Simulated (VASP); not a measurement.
# AlRh in VASP: relaxation of the atoms with PBEsol+D3(BJ)

Aim: the relaxation of the atoms of AlRh with PBEsol+D3(BJ).

All numbers are computed with VASP 6.6.1; they aren't measurements. Logs are shortened: lines on timing, memory, paths and dates and some standing lists are left out, and cuts for length are marked.

## Step 1: The structure

The cell holds a slab with vacuum, 12 atoms: a = 2.943 Å, b = 4.162 Å, c = 24.405 Å, α = 90.00°, β = 90.00°, γ = 90.00°.

The cell was built by a generator and needn't be a form met in nature.

## Step 2: Relaxation of the atoms, PBEsol+D3(BJ)

Contents of INCAR:

```
SYSTEM = AlRh
ALGO     = Fast           ! electronic algorithm
DIPOL    = 0.5 0.5 0.500
EDIFF    = 1E-6           ! SCF threshold, eV
EDIFFG   = -0.01          ! ionic threshold
ENCUT    = 520            ! plane-wave cutoff, eV
GGA      = PS             ! functional
IBRION   = 2              ! ionic algorithm
IDIPOL   = 3            
ISIF     = 2              ! what is computed and relaxed
ISMEAR   = 1              ! smearing method
IVDW     = 12             ! dispersion correction
KPAR     = 4            
LASPH    = .True.         ! aspherical terms in the spheres
LCHARG   = .False.        ! write CHGCAR
LDIPOL   = .True.       
LREAL    = .False.        ! projectors in reciprocal space
LWAVE    = .False.        ! write WAVECAR
NELM     = 120            ! most SCF steps
NSW      = 90             ! ionic steps
PREC     = Accurate       ! precision mode
SIGMA    = 0.1            ! smearing width, eV
```

Contents of KPOINTS:

```
k-points
0
Gamma
  13 9 1
  0 0 0
```

Contents of POSCAR:

```
AlRh
1.0
    2.9429600000      0.0000000000      0.0000000000
    0.0000000000      4.1619739000      0.0000000000
    0.0000000000      0.0000000000     24.4049543900
Rh Al
6 6
Direct
    0.0000000000      0.0000000000      0.2868270100
    0.0000000000      0.5000000000      0.3720945700
    0.0000000000      0.0000000000      0.4573662200
    0.0000000000      0.5000000000      0.5426337800
    0.0000000000      0.0000000000      0.6279013500
    0.0000000000      0.5000000000      0.7131729900
    0.5000000000      0.5000000000      0.2868270100
    0.5000000000      0.0000000000      0.3720945700
    0.5000000000      0.5000000000      0.4573662200
    0.5000000000      0.0000000000      0.5426337800
    0.5000000000      0.5000000000      0.6279013500
    0.5000000000      0.0000000000      0.7131729900
```

Potentials or basis: VASP PAW PBE potentials, release 64 (Rh_pv, Al).

The run is started by

```bash
cat potpaw_PBE.64/Rh_pv/POTCAR potpaw_PBE.64/Al/POTCAR > POTCAR
mpirun -np 4 vasp_std > vasp.out
```

OUTCAR:

```text
SYSTEM = AlRh
   EDIFF = 1E-6
   EDIFFG = -0.01
   ENCUT = 520
   GGA = PS
   IBRION = 2
   ISIF = 2
   ISMEAR = 1
   IVDW = 12
   LASPH = .True.
   LREAL = .False.
   NELM = 120
   NSW = 90
   PREC = Accurate
 IVDW          = 12

 ion  position               nearest neighbor table
   1  0.000  0.000  0.287-   8 2.55   8 2.55   7 2.55   7 2.55   7 2.55   7 2.55   2 2.94   2 2.94

   2  0.000  0.500  0.372-   7 2.55   7 2.55   8 2.55   8 2.55   8 2.55   8 2.55   9 2.55   9 2.55
                             1 2.94   1 2.94   3 2.94   3 2.94
   3  0.000  0.000  0.457-  10 2.55  10 2.55   9 2.55   9 2.55   9 2.55   9 2.55   8 2.55   8 2.55
                             4 2.94   4 2.94   2 2.94   2 2.94
   4  0.000  0.500  0.543-   9 2.55   9 2.55  11 2.55  11 2.55  10 2.55  10 2.55  10 2.55  10 2.55
                             3 2.94   3 2.94   5 2.94   5 2.94
   5  0.000  0.000  0.628-  10 2.55  10 2.55  11 2.55  11 2.55  11 2.55  11 2.55  12 2.55  12 2.55
                             4 2.94   4 2.94   6 2.94   6 2.94
   6  0.000  0.500  0.713-  12 2.55  12 2.55  12 2.55  12 2.55  11 2.55  11 2.55   5 2.94   5 2.94

   7  0.500  0.500  0.287-   2 2.55   2 2.55   1 2.55   1 2.55   1 2.55   1 2.55   8 2.94   8 2.94

   8  0.500  0.000  0.372-   1 2.55   1 2.55   2 2.55   2 2.55   2 2.55   2 2.55   3 2.55   3 2.55
                             7 2.94   7 2.94   9 2.94   9 2.94
   9  0.500  0.500  0.457-   4 2.55   4 2.55   3 2.55   3 2.55   3 2.55   3 2.55   2 2.55   2 2.55
                            10 2.94  10 2.94   8 2.94   8 2.94
  10  0.500  0.000  0.543-   3 2.55   3 2.55   5 2.55   5 2.55   4 2.55   4 2.55   4 2.55   4 2.55
                             9 2.94   9 2.94  11 2.94  11 2.94
  11  0.500  0.500  0.628-   4 2.55   4 2.55   5 2.55   5 2.55   5 2.55   5 2.55   6 2.55   6 2.55
                            10 2.94  10 2.94  12 2.94  12 2.94
  12  0.500  0.000  0.713-   6 2.55   6 2.55   6 2.55   6 2.55   5 2.55   5 2.55  11 2.94  11 2.94

  LATTYP: Found a simple orthorhombic cell.
 ALAT       =     2.9429600000
 B/A-ratio  =     1.4142135469
 C/A-ratio  =     8.2926558261

  Lattice vectors:

 A1 = (   2.9429600000,   0.0000000000,   0.0000000000)
 A2 = (   0.0000000000,   4.1619739000,   0.0000000000)
 A3 = (   0.0000000000,   0.0000000000,  24.4049543900)

Analysis of symmetry for initial positions (statically):
=====================================================================
 Subroutine PRICEL returns:
 Original cell was already a primitive cell.

 Routine SETGRP: Setting up the symmetry group for a
 simple orthorhombic supercell.

 Subroutine GETGRP returns: Found  8 space group operations
 (whereof  4 operations were pure point group operations)
 out of a pool of  8 trial point group operations.

The static configuration has the point symmetry C_2v.
 The point group associated with its full space group is D_2h.

Analysis of symmetry for dynamics (positions and initial velocities):
=====================================================================
 Subroutine PRICEL returns:
 Original cell was already a primitive cell.

 Routine SETGRP: Setting up the symmetry group for a
 simple orthorhombic supercell.

 Subroutine GETGRP returns: Found  8 space group operations
 (whereof  4 operations were pure point group operations)
 out of a pool of  8 trial point group operations.

The dynamic configuration has the point symmetry C_2v.
 The point group associated with its full space group is D_2h.

 Subroutine INISYM returns: Found  8 space group operations
 (whereof  4 operations are pure point group operations),
 and found     1 'primitive' translations

----------------------------------------------------------------------------------------

                                     Primitive cell

  volume of cell :     298.9246

  direct lattice vectors                    reciprocal lattice vectors
     2.942960000  0.000000000  0.000000000     0.339793949  0.000000000  0.000000000
     0.000000000  4.161973900  0.000000000     0.000000000  0.240270608  0.000000000
     0.000000000  0.000000000 24.404954390     0.000000000  0.000000000  0.040975287

  length of vectors
     2.942960000  4.161973900 24.404954390     0.339793949  0.240270608  0.040975287

  position of ions in fractional coordinates (direct lattice)
     0.000000000  0.000000000  0.286827010
     0.000000000  0.500000000  0.372094570
     0.000000000  0.000000000  0.457366220
     0.000000000  0.500000000  0.542633780
     0.000000000  0.000000000  0.627901350
     0.000000000  0.500000000  0.713172990
     0.500000000  0.500000000  0.286827010
[... 43 lines left out ...]
 ===========================================

 Found     35 irreducible k-points:

 Following reciprocal coordinates:
            Coordinates               Weight
  0.000000  0.000000  0.000000      1.000000
  0.076923  0.000000  0.000000      2.000000
  0.153846  0.000000  0.000000      2.000000
  0.230769  0.000000  0.000000      2.000000
  0.307692  0.000000  0.000000      2.000000
  0.384615  0.000000  0.000000      2.000000
[... 16 lines left out ...]
  0.076923  0.333333  0.000000      4.000000
  0.153846  0.333333  0.000000      4.000000
 [... further k-points ...]
   k-points           NKPTS =     35   k-points in BZ     NKDIM =     35   number of bands    NBANDS=     64
   number of dos      NEDOS =    301   number of ions     NIONS =     12
   total plane-waves  NPLWV = 147456
   dimension x,y,z NGX =    24 NGY =   32 NGZ =  192
   dimension x,y,z NGXF=    48 NGYF=   64 NGZF=  384
   ions per type =               6   6
   NGX,Y,Z   is equivalent  to a cutoff of  13.56, 12.78, 13.08 a.u.
   NGXF,Y,Z  is equivalent  to a cutoff of  27.11, 25.56, 26.16 a.u.
 SYSTEM =  AlRh
   PREC   = accura    normal or accurate (medium, high low for compatibility)
   ISTART =      0    job   : 0-new  1-cont  2-samecut
   ICHARG =      2    charge: 1-file 2-atom 10-const
   ISPIN  =      1    spin polarized calculation?
   LNONCOLLINEAR =      F non collinear calculations
   LSORBIT =      F    spin-orbit coupling
   LASPH  =      T    aspherical Exc in radial PAW
   ENCUT  =  520.0 eV  38.22 Ry    6.18 a.u.   5.47  7.74 45.38*2*pi/ulx,y,z
   NELM   =    120;   NELMIN=  2; NELMDL= -5     # of ELM steps
   EDIFF  = 0.1E-05   stopping-criterion for ELM
   LREAL  =      F    real-space projection
   EDIFFG = -.1E-01   stopping-criterion for IOM
   NSW    =     90    number of steps for IOM
   IBRION =      2    ionic relax: 0-MD 1-quasi-New 2-CG
   NFREE  =      1    steps in history (QN), initial steepest desc. (CG)
   ISIF   =      2    stress and relaxation
   ISYM   =      2    0-nonsym 1-usesym 2-fastsym
   POTIM  = 0.5000    time-step for ionic-motion
   TEBEG  =    0.0;   TEEND  =   0.0 temperature during run
   PSTRESS=    0.0 pullay stress
   NELECT =     108.0000    total number of electrons
   NUPDOWN=      -1.0000    fix difference up-down
   EMIN   =  10.00;   EMAX   =-10.00  energy-range for DOS
   EFERMI =   0.00;   METHOD = LEGACY
   ISMEAR =     1;   SIGMA  =   0.10  broadening in eV -4-tet -1-fermi 0-gaus
   EFERMI_NEDOS =   21; number of points for ismear=-14 and -15
   IALGO  =     68    algorithm
   IMIX   =      4    mixing-type and parameters
     AMIX     =   0.40;   BMIX     =  1.00
     AMIX_MAG =   1.60;   BMIX_MAG =  1.00
  volume/ion in A,a.u.               =      24.91       168.10
  Fermi-wavevector in a.u.,A,eV,Ry     =   1.165992  2.203405 18.497624  1.359537
  Thomas-Fermi vector in A             =   2.302511
   LORBIT       =      0    0 simple, 1 ext, 2 COOP (PROOUT), +10 PAW based schemes
   GGA     = PS    functional components
   LHFCALC =     F    Hartree Fock is set to
   AEXX    =    0.0000 exact exchange contribution
   IVDW    =    12    specifies the selected vdW correction
   LEPSILON=     F    determine dielectric tensor
   LRPA    =     F    only Hartree local field effects (RPA)
 conjugate gradient relaxation of ions
 non-spin polarized calculation
 RMM-DIIS sequential band-by-band and
 Methfessel and Paxton  Order N= 1 SIGMA  =   0.10
  energy-cutoff  :      520.00
  volume of cell :      298.92
 maximum number of plane-waves:      8123
 NGX is ok and might be reduce to    24
   NGX = 11   NGY = 15   NGZ = 91

--------------------------------------- Ionic step        1  -------------------------------------------

 number of electron     108.0000010 magnetization

 Free energy of the ion-electron system (eV)
  ---------------------------------------------------
  ext. energy  EPLUGINS =         0.00000000
  ---------------------------------------------------
  free energy    TOTEN  =       -83.13814215 eV

  energy without entropy =      -83.13629567  energy(sigma->0) =      -83.13752666

------------------------ aborting loop because EDIFF is reached ----------------------------------------

 Edisp (eV)   -4.93841

 E8    (eV) :    -3.3828
[... 135 lines left out ...]
  FREE ENERGIE OF THE ION-ELECTRON SYSTEM (eV)
  ---------------------------------------------------
  free  energy   TOTEN  =       -88.2537745075 eV

  energy  without entropy=      -88.2572826847  energy(sigma->0) =      -88.25494390

[... ionic steps 4 to 12 ...]

--------------------------------------- Ionic step       13  -------------------------------------------

 number of electron     108.0000001 magnetization

------------------------ aborting loop because EDIFF is reached ----------------------------------------
[... 95 lines left out ...]
--------------------------------------- Ionic step       15  -------------------------------------------

 number of electron     108.0000002 magnetization

 dipolmoment           0.000000      0.000000      0.001169 electrons x Angstroem

 Free energy of the ion-electron system (eV)
  ---------------------------------------------------
  ext. energy  EPLUGINS =         0.00000000
  ---------------------------------------------------
  free energy    TOTEN  =       -83.34756610 eV

  energy without entropy =      -83.35074631  energy(sigma->0) =      -83.34862617

 E-fermi :   3.5799     XC(G=0):  -7.4853

 val. band max:        3.5583962280   @ k =   0.3846   0.1111   0.0000
 cond. band min:       3.6019145018   @ k =   0.2308   0.0000   0.0000
 fundamental gap:      0.0435182739
 Fermi energy:         3.5799464776

 k-point     1 :       0.0000    0.0000    0.0000
  band No.  band energies     occupation
      1     -43.0433      2.00000
      2     -43.0244      2.00000
      3     -42.9688      2.00000
      4     -42.9511      2.00000
      5     -42.9097      2.00000
      6     -42.8949      2.00000
[... 1597 lines left out ...]
     63       8.7578      0.00000
     64       8.9635      0.00000

 [... further k-points ...]

------------------------ aborting loop because EDIFF is reached ----------------------------------------

 vacuum level on the upper side and lower side of the slab       (xc-potential included)        -0.201        -0.218

 Edisp (eV)   -4.93024

 E8    (eV) :    -3.3770

  FORCE on cell =-STRESS in cart. coord.  units (eV):
  Direction    XX          YY          ZZ          XY          YZ          ZX
  --------------------------------------------------------------------------------------
  -------------------------------------------------------------------------------------
  Total      -6.41029    -4.57270    -0.15178     0.00000     0.00000     0.00000
  in kB     -34.35791   -24.50875    -0.81351     0.00000     0.00000     0.00000
  external pressure =      -19.89 kB  Pullay stress =        0.00 kB
[... 27 lines left out ...]
  FREE ENERGIE OF THE ION-ELECTRON SYSTEM (eV)
  ---------------------------------------------------
  free  energy   TOTEN  =       -88.2778094391 eV

  energy  without entropy=      -88.2809896461  energy(sigma->0) =      -88.27886951

 reached required accuracy - stopping structural energy minimisation

 vacuum level on the upper side and lower side of the slab         8.382         8.367
```

Wall time 21 min (4 MPI ranks of Intel Xeon Platinum 8488C (Sapphire Rapids), shared host); peak memory 0.72 GiB.

What came out:

* Free energy: -88.2778 eV
* Energy gained by relaxing: 16.8 meV/atom
* Ionic steps: 15
* Largest force after relaxing: 0.005 eV/Å
* Band gap on the k mesh: none (metal or under the smearing width)
* Dispersion energy per atom: -0.411 eV

Forces on the atoms (eV/Å):
```
Rh   0.000  0.000  0.003
Rh   0.000  0.000  0.004
Rh   0.000  0.000  0.002
Rh   0.000  0.000 -0.002
Rh   0.000  0.000 -0.004
Rh   0.000  0.000 -0.003
Al   0.000  0.000 -0.003
Al   0.000  0.000 -0.001
Al   0.000  0.000  0.005
Al   0.000  0.000 -0.005
Al   0.000  0.000  0.001
Al   0.000  0.000  0.003
```

The path:
```csv
step,energy change (eV),largest force (eV/Å),pressure (GPa)
1,0.0000,0.8773,-1.62
2,-0.1525,0.4734,-1.55
3,-0.1772,0.2899,-1.43
4,-0.1919,0.1759,-1.56
5,-0.1977,0.0927,-1.71
6,-0.1996,0.0748,-1.74
7,-0.1998,0.0803,-1.77
8,-0.2007,0.0258,-1.81
9,-0.2008,0.0233,-1.83
10,-0.2010,0.0202,-1.85
11,-0.2010,0.0342,-1.92
12,-0.2011,0.0240,-1.95
13,-0.2012,0.0237,-1.97
14,-0.2012,0.0205,-1.98
15,-0.2013,0.0049,-1.99
```

Final structure:
```
Rh Al
1.0
     2.94296    0.00000    0.00000
     0.00000    4.16197    0.00000
     0.00000    0.00000   24.40495
Rh Al
6 6
Direct
  0.00000 0.00000 0.28952
  0.00000 0.50000 0.37333
  0.00000 0.00000 0.45753
  0.00000 0.50000 0.54248
  0.00000 0.00000 0.62667
  0.00000 0.50000 0.71048
  0.50000 0.50000 0.28171
  0.50000 0.00000 0.37075
  0.50000 0.50000 0.45707
  0.50000 0.00000 0.54293
  0.50000 0.50000 0.62925
  0.50000 0.00000 0.71829
```

Levels at points of the mesh, in eV from the Fermi level:
```csv
k point,band 50,band 51,band 52,band 53,band 54,band 55,band 56,band 57,band 58,band 59
"(0.00, 0.00, 0.00)",-1.24,-1.21,-1.20,-1.10,-1.05,-0.82,-0.67,0.64,1.81,2.98
```

Caveat: the PAW data sets were made with another functional, which shifts forces and pressure a little.
